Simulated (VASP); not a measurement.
# SnSeS (P1) in VASP: single point with PBEsol+D3(BJ)

Aim: the single point of SnSeS with PBEsol+D3(BJ).

Everything below comes from runs of VASP 6.6.1. Logs are shortened: lines on timing, memory, paths and dates and some standing lists are left out, and cuts for length are marked.

**1. The cell of the first run**

The typed cell holds 12 atoms: a = 6.814 Å, b = 6.804 Å, c = 7.414 Å, α = 105.86°, β = 105.77°, γ = 114.04°.

**2. Single point, PBEsol+D3(BJ)**

File INCAR:

```
SYSTEM = SnSeS
PREC = Accurate ; ENCUT = 500
EDIFF = 1E-6 ; ISMEAR = 0
SIGMA = 0.1 ; LREAL = .FALSE.
LASPH = .TRUE. ; NELM = 120
ALGO = Normal ; ISIF = 2
LWAVE = .FALSE. ; LCHARG = .FALSE.
GGA = PS ; IVDW = 12
NBANDS = 64 ; GGA_COMPAT = .FALSE.
```

File KPOINTS:

```
Automatic mesh
0
G
  4 4 4
  0 0 0
```

File POSCAR:

```
SnSeS
1.0
    3.7112835587      0.0036350114      5.7144027658
    3.7015847960     -0.0065668023     -5.7086815938
   -3.7089731827      6.4195025799      0.0023510813
Sn Se S
4 4 4
Direct
   -0.0008047623     -0.0038378391     -0.0027720590
   -0.0014703661      0.0008847493      0.5014254704
    0.5010331058      0.4993666906     -0.0013309188
    0.5009671947      0.5033179317      0.5024520929
    0.3076491048      0.0270281781      0.3354115454
    0.3066983743      0.0233518816      0.8303213431
    0.1906966189      0.4711864809      0.1644360818
    0.6948387975      0.9753042683      0.1664483591
    0.7931380073      0.5411422265      0.3343420561
    0.7928505874      0.5381403583      0.8315273809
    0.2064649391      0.4615062182      0.6685315220
    0.7079383986      0.9626088557      0.6692071263
```

Potentials or basis: VASP PAW PBE potentials, release 64 (Sn_d, Se, S).

Run with:

```sh
$ cat potpaw_PBE.64/Sn_d/POTCAR potpaw_PBE.64/Se/POTCAR potpaw_PBE.64/S/POTCAR > POTCAR
$ mpirun -np 1 vasp_std > vasp.out
```

OUTCAR:

```text
SYSTEM = SnSeS
   PREC = Accurate
   ENCUT = 500
   EDIFF = 1E-6
   ISMEAR = 0
   LREAL = .FALSE.
   LASPH = .TRUE.
   NELM = 120
   ISIF = 2
   GGA = PS
   IVDW = 12
 IVDW          = 12

 ion  position               nearest neighbor table
   1  0.999  0.996  0.997-  10 2.57  12 2.57   8 2.68   6 2.68   7 2.68   5 2.69   4 3.67   2 3.68
                             3 3.69   3 3.72   2 3.73   4 3.74
   2  0.999  0.001  0.501-  12 2.58   9 2.58  11 2.58   6 2.67   8 2.68   5 2.68   1 3.68   4 3.69
                             3 3.70   3 3.71   4 3.72   1 3.73
   3  0.501  0.499  0.999-  10 2.58  11 2.58   9 2.59   8 2.68   6 2.68   7 2.69   4 3.69   1 3.69
                             2 3.70   2 3.71   1 3.72   4 3.73
   4  0.501  0.503  0.502-  10 2.57  12 2.58   9 2.59  11 2.59   5 2.69   7 2.69   1 3.67   3 3.69
                             2 3.69   2 3.72   3 3.73   1 3.74
   5  0.308  0.027  0.335-   2 2.68   4 2.69   1 2.69
   6  0.307  0.023  0.830-   2 2.67   1 2.68   3 2.68
   7  0.191  0.471  0.164-   1 2.68   3 2.69   4 2.69
   8  0.695  0.975  0.166-   2 2.68   1 2.68   3 2.68
   9  0.793  0.541  0.334-   2 2.58   4 2.59   3 2.59
  10  0.793  0.538  0.832-   1 2.57   4 2.57   3 2.58
  11  0.206  0.462  0.669-   3 2.58   2 2.58   4 2.59
  12  0.708  0.963  0.669-   1 2.57   2 2.58   4 2.58

  LATTYP: Found a triclinic cell.
 ALAT       =     6.8138122836
 B/A-ratio  =     1.2619542636
 C/A-ratio  =     1.0879183097
 COS(alpha) =     0.0004863691
 COS(beta)  =     0.5453174939
 COS(gamma) =     0.5581109913

  Lattice vectors:

 A1 = (  -3.7112835587,  -0.0036350114,  -5.7144027658)
 A2 = (  -0.0023103760,  -6.4231375913,  -5.7167538471)
 A3 = (  -7.4128683547,   0.0029317909,  -0.0057211720)

Analysis of symmetry for initial positions (statically):
=====================================================================
 Subroutine PRICEL returns:
 Original cell was already a primitive cell.

 Routine SETGRP: Setting up the symmetry group for a
 triclinic supercell.

 Subroutine GETGRP returns: Found  1 space group operations
 (whereof  1 operations were pure point group operations)
 out of a pool of  2 trial point group operations.

The static configuration has the point symmetry C_1 .

Analysis of symmetry for dynamics (positions and initial velocities):
=====================================================================
 Subroutine PRICEL returns:
 Original cell was already a primitive cell.

 Routine SETGRP: Setting up the symmetry group for a
 triclinic supercell.

 Subroutine GETGRP returns: Found  1 space group operations
 (whereof  1 operations were pure point group operations)
 out of a pool of  2 trial point group operations.

The dynamic configuration has the point symmetry C_1 .

 Subroutine INISYM returns: Found  1 space group operations
 (whereof  1 operations are pure point group operations),
 and found     1 'primitive' translations

----------------------------------------------------------------------------------------

                                     Primitive cell

  volume of cell :     271.7323

  direct lattice vectors                    reciprocal lattice vectors
     3.711283559  0.003635011  5.714402766     0.134863930  0.077887860  0.087357964
     3.701584796 -0.006566802 -5.708681594     0.134999115  0.078030087 -0.087726339
    -3.708973183  6.419502580  0.002351081     0.000061731  0.155811026 -0.000139205

  length of vectors
     6.813812284  6.803735640  7.413939639     0.178567108  0.178911615  0.155811101

  position of ions in fractional coordinates (direct lattice)
     0.999195238  0.996162161  0.997227941
     0.998529634  0.000884749  0.501425470
     0.501033106  0.499366691  0.998669081
     0.500967195  0.503317932  0.502452093
     0.307649105  0.027028178  0.335411545
     0.306698374  0.023351882  0.830321343
     0.190696619  0.471186481  0.164436082
     0.694838797  0.975304268  0.166448359
     0.793138007  0.541142226  0.334342056
     0.792850587  0.538140358  0.831527381
     0.206464939  0.461506218  0.668531522
     0.707938399  0.962608856  0.669207126

  ion indices of the primitive-cell ions
   primitive index   ion index
                 1           1
                 2           2
                 3           3
                 4           4
                 5           5
                 6           6
                 7           7
                 8           8
                 9           9
                10          10
                11          11
                12          12

----------------------------------------------------------------------------------------

 KPOINTS: Automatic mesh

Automatic generation of k-mesh.
 Grid dimensions read from file:
 generate k-points for:    4    4    4

 Generating k-lattice:

  Cartesian coordinates                     Fractional coordinates (reciprocal lattice)
     0.033715983  0.019471965  0.021839491     0.250000000 -0.000000000  0.000000000
     0.033749779  0.019507522 -0.021931585     0.000000000  0.250000000  0.000000000
     0.000015433  0.038952757 -0.000034801     0.000000000  0.000000000  0.250000000

  Length of vectors
     0.044641777  0.044727904  0.038952775

  Shift w.r.t. Gamma in fractional coordinates (k-lattice)
     0.000000000  0.000000000  0.000000000

 Subroutine IBZKPT returns following result:
 ===========================================

 Found     36 irreducible k-points:

 Following reciprocal coordinates:
            Coordinates               Weight
  0.000000  0.000000  0.000000      1.000000
  0.250000  0.000000 -0.000000      2.000000
  0.500000  0.000000 -0.000000      1.000000
  0.000000  0.250000  0.000000      2.000000
  0.250000  0.250000  0.000000      2.000000
  0.500000  0.250000  0.000000      2.000000
[... 16 lines left out ...]
  0.000000 -0.250000  0.250000      2.000000
  0.250000 -0.250000  0.250000      2.000000
 [... further k-points ...]
   k-points           NKPTS =     36   k-points in BZ     NKDIM =     36   number of bands    NBANDS=     64
   number of dos      NEDOS =    301   number of ions     NIONS =     12
   total plane-waves  NPLWV = 135000
   dimension x,y,z NGX =    50 NGY =   50 NGZ =   54
   dimension x,y,z NGXF=   100 NGYF=  100 NGZF=  108
   ions per type =               4   4   4
   NGX,Y,Z   is equivalent  to a cutoff of  12.20, 12.22, 12.11 a.u.
   NGXF,Y,Z  is equivalent  to a cutoff of  24.40, 24.43, 24.22 a.u.
 SYSTEM =  SnSeS
   PREC   = accura    normal or accurate (medium, high low for compatibility)
   ISTART =      0    job   : 0-new  1-cont  2-samecut
   ICHARG =      2    charge: 1-file 2-atom 10-const
   ISPIN  =      1    spin polarized calculation?
   LNONCOLLINEAR =      F non collinear calculations
   LSORBIT =      F    spin-orbit coupling
   LASPH  =      T    aspherical Exc in radial PAW
   ENCUT  =  500.0 eV  36.75 Ry    6.06 a.u.  12.42 12.40 13.52*2*pi/ulx,y,z
   NELM   =    120;   NELMIN=  2; NELMDL= -5     # of ELM steps
   EDIFF  = 0.1E-05   stopping-criterion for ELM
   LREAL  =      F    real-space projection
[... 7 lines left out ...]
   TEBEG  =    0.0;   TEEND  =   0.0 temperature during run
   PSTRESS=    0.0 pullay stress
   NELECT =     104.0000    total number of electrons
   NUPDOWN=      -1.0000    fix difference up-down
   EMIN   =  10.00;   EMAX   =-10.00  energy-range for DOS
   EFERMI =   0.00;   METHOD = LEGACY
   ISMEAR =     0;   SIGMA  =   0.10  broadening in eV -4-tet -1-fermi 0-gaus
   EFERMI_NEDOS =   21; number of points for ismear=-14 and -15
   IALGO  =     38    algorithm
   IMIX   =      4    mixing-type and parameters
     AMIX     =   0.40;   BMIX     =  1.00
     AMIX_MAG =   1.60;   BMIX_MAG =  1.00
  volume/ion in A,a.u.               =      22.64       152.81
  Fermi-wavevector in a.u.,A,eV,Ry     =   1.188609  2.246145 19.222181  1.412790
  Thomas-Fermi vector in A             =   2.324734
   LORBIT       =      0    0 simple, 1 ext, 2 COOP (PROOUT), +10 PAW based schemes
   GGA     = PS    functional components
   LHFCALC =     F    Hartree Fock is set to
   AEXX    =    0.0000 exact exchange contribution
   IVDW    =    12    specifies the selected vdW correction
   LEPSILON=     F    determine dielectric tensor
   LRPA    =     F    only Hartree local field effects (RPA)
 non-spin polarized calculation
 Gauss-broadening in eV      SIGMA  =   0.10
  energy-cutoff  :      500.00
  volume of cell :      271.73
 maximum number of plane-waves:      6941
 NGX is ok and might be reduce to    50
   NGX = 25   NGY = 25   NGZ = 27

 number of electron     104.0000009 magnetization

 Free energy of the ion-electron system (eV)
  ---------------------------------------------------
  ext. energy  EPLUGINS =         0.00000000
  ---------------------------------------------------
  free energy    TOTEN  =       -54.28354774 eV

  energy without entropy =      -54.28354759  energy(sigma->0) =      -54.28354767

 E-fermi :   5.6858     XC(G=0): -10.1173

 val. band max:        5.3673968760   @ k =  -0.0000  -0.0000   0.2500
 cond. band min:       6.0143110228   @ k =  -0.2500   0.2500   0.0000
 fundamental gap:      0.6469141468
 Fermi energy:         5.6857826732

 k-point     1 :       0.0000    0.0000    0.0000
  band No.  band energies     occupation
      1     -16.0171      2.00000
      2     -16.0115      2.00000
      3     -16.0025      2.00000
      4     -15.9416      2.00000
      5     -15.9339      2.00000
      6     -15.9188      2.00000
[... 56 lines left out ...]
     63      10.1551      0.00000
     64      10.1791      0.00000

 k-point     2 :       0.2500    0.0000   -0.0000
  band No.  band energies     occupation
      1     -16.0068      2.00000
      2     -16.0013      2.00000
      3     -15.9891      2.00000
      4     -15.9407      2.00000
      5     -15.9359      2.00000
      6     -15.9266      2.00000
[... 56 lines left out ...]
     63      10.2600      0.00000
     64      10.4321      0.00000

 k-point     3 :       0.5000    0.0000   -0.0000
  band No.  band energies     occupation
      1     -15.9942      2.00000
      2     -15.9863      2.00000
      3     -15.9641      2.00000
      4     -15.9536      2.00000
      5     -15.9478      2.00000
      6     -15.9295      2.00000
[... 1396 lines left out ...]
     63      10.2597      0.00000
     64      10.4380      0.00000

 k-point    24 :       0.2500   -0.2500    0.2500
  band No.  band energies     occupation
      1     -16.0049      2.00000
      2     -15.9996      2.00000
      3     -15.9924      2.00000
      4     -15.9497      2.00000
      5     -15.9276      2.00000
      6     -15.9220      2.00000
[... 56 lines left out ...]
     63      10.5274      0.00000
     64      10.7276      0.00000

 [... further k-points ...]

------------------------ aborting loop because EDIFF is reached ----------------------------------------

 Edisp (eV)   -3.94466

 E8    (eV) :    -2.5499

  FORCE on cell =-STRESS in cart. coord.  units (eV):
  Direction    XX          YY          ZZ          XY          YZ          ZX
  --------------------------------------------------------------------------------------
  -------------------------------------------------------------------------------------
  Total       0.08508     0.06503     0.16518    -0.01434     0.01754     0.01489
  in kB       0.50163     0.38343     0.97395    -0.08457     0.10342     0.08777
  external pressure =        0.62 kB  Pullay stress =        0.00 kB

 VOLUME and BASIS-vectors are now :
 -----------------------------------------------------------------------------
  energy-cutoff  :      500.00
  volume of cell :      271.73
      direct lattice vectors                 reciprocal lattice vectors
     3.711283559  0.003635011  5.714402766     0.134863930  0.077887860  0.087357964
     3.701584796 -0.006566802 -5.708681594     0.134999115  0.078030087 -0.087726339
    -3.708973183  6.419502580  0.002351081     0.000061731  0.155811026 -0.000139205

 POSITION                                       TOTAL-FORCE (eV/Angst)
 -----------------------------------------------------------------------------------
      3.69698      6.39880      0.02538        -0.032217     -0.045345      0.048759
      1.84933      3.22253      5.70213        -0.037884      0.006743     -0.029603
      0.00389      6.40950      0.01473         0.030592     -0.003268      0.012166
      1.85872      3.22401     -0.00937         0.036503      0.044549     -0.029274
     -0.00221      2.15412      1.60452         0.006807      0.011499      0.054515
     -1.85496      5.33121      1.62124         0.006599     -0.004147      0.042032
      1.84198      1.05320     -1.59975        -0.000888     -0.006098     -0.051426
      5.57156      1.06464     -1.59672         0.001497      0.004510     -0.046820
      3.70658      2.14564      1.44389        -0.006383     -0.003586      0.015433
      1.85035      5.33734      1.46055        -0.006138      0.001382      0.013787
     -0.00501      4.28936     -1.45320        -0.001762     -0.002199     -0.011260
      3.70847      4.29223     -1.44821         0.003273     -0.004042     -0.018309
 -----------------------------------------------------------------------------------
    total drift:                               -0.000022      0.000107     -0.000106

  FREE ENERGIE OF THE ION-ELECTRON SYSTEM (eV)
  ---------------------------------------------------
  free  energy   TOTEN  =       -58.2282027855 eV

  energy  without entropy=      -58.2282026410  energy(sigma->0) =      -58.22820271
```

Wall time 28 min (1 thread of Intel Xeon 8259CL, shared host); peak memory 0.64 GiB.

Results:

| Item | Value |
| --- | --- |
| Free energy | -58.2282 eV |
| Pressure | 0.1 GPa |
| Largest force | 0.074 eV/Å |
| Band gap on the k mesh | 0.65 eV (least direct gap 0.93 eV) |
| Dispersion energy per atom | -0.329 eV |

Forces on the atoms (eV/Å):
```
Sn  -0.032 -0.045  0.049
Sn  -0.038  0.007 -0.030
Sn   0.031 -0.003  0.012
Sn   0.037  0.045 -0.029
Se   0.007  0.011  0.055
Se   0.007 -0.004  0.042
Se  -0.001 -0.006 -0.051
Se   0.001  0.005 -0.047
S   -0.006 -0.004  0.015
S   -0.006  0.001  0.014
S   -0.002 -0.002 -0.011
S    0.003 -0.004 -0.018
```

Levels at points of the mesh, in eV from the valence-band top:
```csv
k point,band 48,band 49,band 50,band 51,band 52,band 53,band 54,band 55,band 56,band 57
"(0.00, 0.00, 0.00)",-0.84,-0.75,-0.68,-0.30,-0.06,0.87,0.93,1.09,1.37,2.99
"(0.50, 0.00, 0.00)",-0.71,-0.59,-0.49,-0.24,-0.21,1.85,1.91,2.15,2.24,4.02
"(0.00, 0.50, 0.00)",-1.02,-0.88,-0.70,-0.54,-0.48,1.28,1.30,1.85,1.91,4.26
"(0.50, 0.50, 0.00)",-1.00,-0.60,-0.44,-0.38,-0.19,0.91,1.16,1.47,2.82,2.99
"(0.00, 0.00, 0.50)",-0.61,-0.46,-0.44,-0.23,-0.07,1.98,2.11,2.22,2.39,3.87
"(0.50, 0.00, 0.50)",-1.07,-0.82,-0.70,-0.58,-0.51,1.26,1.29,1.88,1.90,4.38
"(0.00, 0.50, 0.50)",-0.66,-0.46,-0.45,-0.40,-0.23,1.85,1.86,2.20,2.23,4.05
"(0.50, 0.50, 0.50)",-1.57,-1.39,-1.32,-0.94,-0.71,1.28,1.29,1.49,1.59,4.43
```

Caveat: semilocal functionals underestimate gaps, and a narrow one can read as zero; the PAW data sets were made with another functional, which shifts forces and pressure a little; spin-orbit coupling is left out, which moves the levels of the heavy elements. A k mesh can miss the band edges.
